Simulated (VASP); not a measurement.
Method: PBE GGA with D3 dispersion (Becke-Johnson damping), VASP's PBE PAW potentials (set 64) (plane waves; VASP).

The input files of a VASP run:

### KPOINTS
```
Automatic mesh
0
Gamma
5 5 1
0 0 0
```

INCAR:
```
# general
SYSTEM  = Ru slab of WS2/Ru
PREC    = Normal
ENCUT   = 350
LREAL   = Auto   # projection in real space or not
LASPH   = .TRUE.   # aspherical one-centre terms
SYMPREC = 1E-4

# electronic loop
EDIFF   = 1E-5
NELM    = 100   # most electronic steps
NELMIN  = 4
ALGO    = Normal
LMAXMIX = 4   # l cut-off of mixed one-centre charges

# smearing
ISMEAR  = 1
SIGMA   = 0.1

# functional
GGA     = PE
IVDW    = 12   # D3, Becke-Johnson

# ions
IBRION  = 2
NSW     = 70
ISIF    = 2   # forces and stress, cell fixed
EDIFFG  = -0.03

# output
LWAVE   = .TRUE.
LCHARG  = .FALSE.

# other
LDIPOL  = .TRUE.
IDIPOL  = 3
DIPOL   = 0.5 0.5 0.5
```

POSCAR:
```
Ru slab of WS2/Ru
1
    5.4559600000     0.0000000000     0.0000000000
   -2.7279800000     4.7250000000     0.0000000000
    0.0000000000     0.0000000000    21.4200000000
Ru
16
Direct
  0.3333330000   0.1666670000   0.3501400000
  0.3333330000   0.1666670000   0.5499530000
  0.1666670000   0.3333330000   0.4500470000
  0.1666670000   0.3333330000   0.6498600000
  0.3333330000   0.6666670000   0.3501400000
  0.3333330000   0.6666670000   0.5499530000
  0.1666670000   0.8333330000   0.4500470000
  0.1666670000   0.8333330000   0.6498600000
  0.8333330000   0.1666670000   0.3501400000
  0.8333330000   0.1666670000   0.5499530000
  0.6666670000   0.3333330000   0.4500470000
  0.6666670000   0.3333330000   0.6498600000
  0.8333330000   0.6666670000   0.3501400000
  0.8333330000   0.6666670000   0.5499530000
  0.6666670000   0.8333330000   0.4500470000
  0.6666670000   0.8333330000   0.6498600000
```

POTCAR, in this order: Ru (PBE.64 set). Program: vasp_std.

Output

**OUTCAR**
```
 ion  position               nearest neighbor table
   1  0.333  0.167  0.350-   3 2.66  11 2.66   7 2.66   9 2.73   9 2.73  13 2.73   5 2.73   5 2.73
                            13 2.73
   2  0.333  0.167  0.550-   3 2.66  11 2.66   7 2.66   4 2.66  12 2.66   8 2.66  10 2.73  10 2.73
                            14 2.73   6 2.73   6 2.73  14 2.73
   3  0.167  0.333  0.450-   2 2.66  10 2.66   6 2.66   1 2.66   9 2.66   5 2.66  11 2.73  11 2.73
                            15 2.73   7 2.73   7 2.73  15 2.73
   4  0.167  0.333  0.650-   2 2.66  10 2.66   6 2.66  12 2.73  12 2.73  16 2.73   8 2.73   8 2.73
                            16 2.73
   5  0.333  0.667  0.350-   7 2.66  15 2.66   3 2.66  13 2.73  13 2.73   9 2.73   1 2.73   1 2.73
                             9 2.73
   6  0.333  0.667  0.550-   7 2.66  15 2.66   3 2.66   8 2.66  16 2.66   4 2.66  14 2.73  14 2.73
                             2 2.73   2 2.73  10 2.73  10 2.73
   7  0.167  0.833  0.450-   6 2.66  14 2.66   2 2.66   5 2.66  13 2.66   1 2.66  15 2.73  15 2.73
                             3 2.73   3 2.73  11 2.73  11 2.73
   8  0.167  0.833  0.650-   6 2.66  14 2.66   2 2.66  16 2.73  16 2.73  12 2.73   4 2.73   4 2.73
                            12 2.73
   9  0.833  0.167  0.350-  11 2.66   3 2.66  15 2.66   1 2.73   1 2.73   5 2.73  13 2.73  13 2.73
                             5 2.73
  10  0.833  0.167  0.550-  11 2.66   3 2.66  15 2.66  12 2.66   4 2.66  16 2.66   2 2.73   2 2.73
                            14 2.73  14 2.73   6 2.73   6 2.73
  11  0.667  0.333  0.450-  10 2.66   2 2.66  14 2.66   9 2.66   1 2.66  13 2.66   3 2.73   3 2.73
                            15 2.73  15 2.73   7 2.73   7 2.73
  12  0.667  0.333  0.650-  10 2.66   2 2.66  14 2.66   4 2.73   4 2.73  16 2.73  16 2.73   8 2.73
                             8 2.73
  13  0.833  0.667  0.350-  15 2.66   7 2.66  11 2.66   5 2.73   5 2.73   9 2.73   9 2.73   1 2.73
                             1 2.73
  14  0.833  0.667  0.550-  15 2.66   7 2.66  11 2.66  16 2.66   8 2.66  12 2.66   6 2.73   6 2.73
                            10 2.73  10 2.73   2 2.73   2 2.73
  15  0.667  0.833  0.450-  14 2.66   6 2.66  10 2.66  13 2.66   5 2.66   9 2.66   7 2.73   7 2.73
                            11 2.73  11 2.73   3 2.73   3 2.73
  16  0.667  0.833  0.650-  14 2.66   6 2.66  10 2.66   8 2.73   8 2.73   4 2.73  12 2.73  12 2.73
                             4 2.73
  LATTYP: Found a hexagonal cell.
 ALAT       =     5.4559600000
 C/A-ratio  =     3.9259818620
 Subroutine PRICEL returns following result:
  LATTYP: Found a hexagonal cell.
 ALAT       =     2.7279800000
 C/A-ratio  =     7.8519637241
...
```

### OSZICAR
```
       N       E                     dE             d eps       ncg     rms          rms(c)
DAV:   1     0.638540934604E+03    0.63854E+03   -0.45508E+04   768   0.105E+03
DAV:   2    -0.866988141410E+02   -0.72524E+03   -0.68324E+03   848   0.257E+02
DAV:   3    -0.146533705385E+03   -0.59835E+02   -0.57101E+02  1196   0.621E+01
DAV:   4    -0.149960808092E+03   -0.34271E+01   -0.33241E+01  1040   0.142E+01
DAV:   5    -0.150179706687E+03   -0.21890E+00   -0.21501E+00  1264   0.326E+00    0.419E+01
DAV:   6    -0.144650034822E+03    0.55297E+01   -0.53143E+01  1064   0.269E+01    0.208E+01
DAV:   7    -0.184940813990E+03   -0.40291E+02   -0.33235E+02  1208   0.786E+01    0.563E+01
DAV:   8    -0.141166636849E+03    0.43774E+02   -0.12373E+02  1136   0.355E+01    0.139E+01
DAV:   9    -0.139196277604E+03    0.19704E+01   -0.26547E+01  1160   0.154E+01    0.293E+00
DAV:  10    -0.139283869737E+03   -0.87592E-01   -0.15008E+00  1160   0.421E+00    0.256E+00
DAV:  11    -0.139268384108E+03    0.15486E-01   -0.84490E-02  1112   0.895E-01    0.173E+00
DAV:  12    -0.139249998976E+03    0.18385E-01   -0.35681E-02  1096   0.675E-01    0.524E-01
DAV:  13    -0.139247340628E+03    0.26583E-02   -0.98741E-03  1208   0.324E-01    0.191E-01
DAV:  14    -0.139247244178E+03    0.96450E-04   -0.58349E-03  1128   0.276E-01    0.123E-01
DAV:  15    -0.139247323113E+03   -0.78934E-04   -0.36851E-04   968   0.655E-02    0.114E-01
DAV:  16    -0.139247276203E+03    0.46909E-04   -0.71801E-04  1096   0.974E-02    0.308E-02
DAV:  17    -0.139247396764E+03   -0.12056E-03   -0.18330E-04  1056   0.429E-02    0.341E-02
DAV:  18    -0.139247403884E+03   -0.71204E-05   -0.28784E-05   696   0.252E-02
   1 F= -.14641335E+03 E0= -.14641544E+03  d E =-.146413E+03
       N       E                     dE             d eps       ncg     rms          rms(c)
DAV:   1    -0.139454142373E+03   -0.20675E+00   -0.94890E+01   760   0.281E+01    0.198E+00
DAV:   2    -0.139574159899E+03   -0.12002E+00   -0.14906E+00   948   0.452E+00    0.122E+00
DAV:   3    -0.139639387747E+03   -0.65228E-01   -0.58490E-01  1160   0.300E+00    0.227E+00
DAV:   4    -0.139564409769E+03    0.74978E-01   -0.42361E-01  1112   0.276E+00    0.591E-01
DAV:   5    -0.139562923054E+03    0.14867E-02   -0.21471E-02   976   0.574E-01    0.206E-01
DAV:   6    -0.139561960921E+03    0.96213E-03   -0.39277E-03  1136   0.190E-01    0.631E-02
DAV:   7    -0.139561798880E+03    0.16204E-03   -0.63120E-04   976   0.766E-02    0.186E-02
DAV:   8    -0.139561803357E+03   -0.44768E-05   -0.89949E-05  1064   0.250E-02
   2 F= -.14677467E+03 E0= -.14677905E+03  d E =-.361316E+00
       N       E                     dE             d eps       ncg     rms          rms(c)
DAV:   1    -0.139561215988E+03    0.58289E-03   -0.50378E+00   768   0.646E+00    0.508E-01
DAV:   2    -0.139567360316E+03   -0.61443E-02   -0.79347E-02   988   0.101E+00    0.297E-01
DAV:   3    -0.139567651711E+03   -0.29139E-03   -0.11528E-02  1076   0.332E-01    0.257E-01
DAV:   4    -0.139568592416E+03   -0.94071E-03   -0.16350E-02  1128   0.558E-01    0.326E-01
DAV:   5    -0.139566969637E+03    0.16228E-02   -0.55949E-03  1152   0.332E-01    0.426E-02
DAV:   6    -0.139566932785E+03    0.36852E-04   -0.44500E-04  1040   0.659E-02    0.118E-02
DAV:   7    -0.139566930163E+03    0.26216E-05   -0.20112E-05   648   0.166E-02
   3 F= -.14679050E+03 E0= -.14679267E+03  d E =-.377147E+00
       N       E                     dE             d eps       ncg     rms          rms(c)
DAV:   1    -0.139595043599E+03   -0.28111E-01   -0.17241E+01   760   0.121E+01    0.763E-01
DAV:   2    -0.139673109561E+03   -0.78066E-01   -0.56596E-01  1096   0.337E+00    0.197E+00
DAV:   3    -0.139609320539E+03    0.63789E-01   -0.24757E-01  1080   0.236E+00    0.434E-01
DAV:   4    -0.139607229468E+03    0.20911E-02   -0.15704E-02  1016   0.424E-01    0.144E-01
DAV:   5    -0.139607315131E+03   -0.85662E-04   -0.17402E-03  1048   0.137E-01    0.605E-02
DAV:   6    -0.139607197972E+03    0.11716E-03   -0.55738E-04   928   0.836E-02    0.240E-02
DAV:   7    -0.139607196071E+03    0.19008E-05   -0.21508E-05   656   0.187E-02
   4 F= -.14686668E+03 E0= -.14686771E+03  d E =-.761832E-01
       N       E                     dE             d eps       ncg     rms          rms(c)
DAV:   1    -0.139546659758E+03    0.60538E-01   -0.60013E+01   760   0.226E+01    0.151E+00
DAV:   2    -0.139802799459E+03   -0.25614E+00   -0.19948E+00  1104   0.618E+00    0.351E+00
DAV:   3    -0.139597449528E+03    0.20535E+00   -0.85715E-01  1072   0.435E+00    0.857E-01
DAV:   4    -0.139589660940E+03    0.77886E-02   -0.57672E-02  1000   0.819E-01    0.267E-01
DAV:   5    -0.139590107307E+03   -0.44637E-03   -0.55087E-03  1136   0.246E-01    0.122E-01
DAV:   6    -0.139589604850E+03    0.50246E-03   -0.22190E-03   912   0.164E-01    0.401E-02
DAV:   7    -0.139589603984E+03    0.86613E-06   -0.86483E-05  1012   0.356E-02
   5 F= -.14691670E+03 E0= -.14691922E+03  d E =-.126203E+00
       N       E                     dE             d eps       ncg     rms          rms(c)
DAV:   1    -0.139598930939E+03   -0.93261E-02   -0.10270E+00   764   0.295E+00    0.203E-01
DAV:   2    -0.139603443265E+03   -0.45123E-02   -0.33380E-02  1104   0.825E-01    0.469E-01
DAV:   3    -0.139599750196E+03    0.36931E-02   -0.15947E-02  1080   0.582E-01    0.121E-01
DAV:   4    -0.139599592073E+03    0.15812E-03   -0.10665E-03   936   0.112E-01    0.334E-02
DAV:   5    -0.139599602024E+03   -0.99507E-05   -0.10105E-04  1016   0.342E-02    0.175E-02
DAV:   6    -0.139599595776E+03    0.62479E-05   -0.39560E-05   712   0.226E-02
   6 F= -.14691780E+03 E0= -.14691978E+03  d E =-.127295E+00
```

OUTCAR:
```
------------------------ aborting loop because EDIFF is reached ----------------------------------------
 Edisp (eV)   -7.31820
  FORCE on cell =-STRESS in cart. coord.  units (eV):
  Direction    XX          YY          ZZ          XY          YZ          ZX
  --------------------------------------------------------------------------------------
  Total     -19.80381   -19.80381    -0.51331    -0.00000     0.00000     0.00000
  in kB     -57.46017   -57.46017    -1.48936    -0.00000     0.00000     0.00000
  external pressure =      -38.80 kB  Pullay stress =        0.00 kB
  volume of cell :      552.19
      direct lattice vectors                 reciprocal lattice vectors
     5.455960000  0.000000000  0.000000000     0.183285801  0.105820106  0.000000000
    -2.727980000  4.725000000  0.000000000     0.000000000  0.211640212  0.000000000
     0.000000000  0.000000000 21.420000000     0.000000000  0.000000000  0.046685341
 POSITION                                       TOTAL-FORCE (eV/Angst)
 -----------------------------------------------------------------------------------
      1.36399      0.78750      7.61422        -0.000000      0.000000     -0.001506
      1.36399      0.78750     11.77034         0.000000      0.000000     -0.003261
      0.00000      1.57500      9.64966        -0.000000      0.000000      0.003261
      0.00000      1.57500     13.80578        -0.000000     -0.000000      0.001506
     -0.00000      3.15000      7.61422         0.000000      0.000000     -0.001506
     -0.00000      3.15000     11.77034         0.000000     -0.000000     -0.003261
     -1.36399      3.93750      9.64966        -0.000000     -0.000000      0.003261
     -1.36399      3.93750     13.80578         0.000000      0.000000      0.001506
      4.09197      0.78750      7.61422        -0.000000      0.000000     -0.001506
      4.09197      0.78750     11.77034         0.000000      0.000000     -0.003261
      2.72798      1.57500      9.64966        -0.000000      0.000000      0.003261
      2.72798      1.57500     13.80578         0.000000     -0.000000      0.001506
      2.72798      3.15000      7.61422        -0.000000      0.000000     -0.001506
      2.72798      3.15000     11.77034         0.000000     -0.000000     -0.003261
      1.36399      3.93750      9.64966        -0.000000     -0.000000      0.003261
      1.36399      3.93750     13.80578         0.000000     -0.000000      0.001506
 -----------------------------------------------------------------------------------
    total drift:                                0.000000     -0.000000      0.000000
  FREE ENERGIE OF THE ION-ELECTRON SYSTEM (eV)
  ---------------------------------------------------
  free  energy   TOTEN  =      -146.9177952056 eV

  energy  without entropy=     -146.9237346819  energy(sigma->0) =     -146.91977503

 reached required accuracy - stopping structural energy minimisation
```
(Selected blocks of OUTCAR.)

### CONTCAR
```
Ru slab of WS2/Ru
   1.00000000000000
     5.4559600000000001    0.0000000000000000    0.0000000000000000
    -2.7279800000000001    4.7249999999999996    0.0000000000000000
     0.0000000000000000    0.0000000000000000   21.4200000000000017
  Ru
    16
Direct
     0.3333330000000032    0.1666669999999968    0.3554726605725533
     0.3333330000000032    0.1666669999999968    0.5495023003200441
     0.1666669999999968    0.3333330000000032    0.4504976996799560
     0.1666669999999968    0.3333330000000032    0.6445273394274467
     0.3333330000000032    0.6666669999999968    0.3554726605725533
     0.3333330000000032    0.6666669999999968    0.5495023003200441
     0.1666669999999968    0.8333330000000032    0.4504976996799560
     0.1666669999999968    0.8333330000000032    0.6445273394274467
     0.8333330000000032    0.1666669999999968    0.3554726605725533
     0.8333330000000032    0.1666669999999968    0.5495023003200441
     0.6666669999999968    0.3333330000000032    0.4504976996799560
     0.6666669999999968    0.3333330000000032    0.6445273394274467
     0.8333330000000032    0.6666669999999968    0.3554726605725533
     0.8333330000000032    0.6666669999999968    0.5495023003200441
     0.6666669999999968    0.8333330000000032    0.4504976996799560
     0.6666669999999968    0.8333330000000032    0.6445273394274467
```

The cell is a thin slab with vacuum, built from Ru (hcp). Its in-plane lattice is strained to match WS2 and held fixed, so the energy and the in-plane stress aren't those of a slab at Ru's own lattice constant.
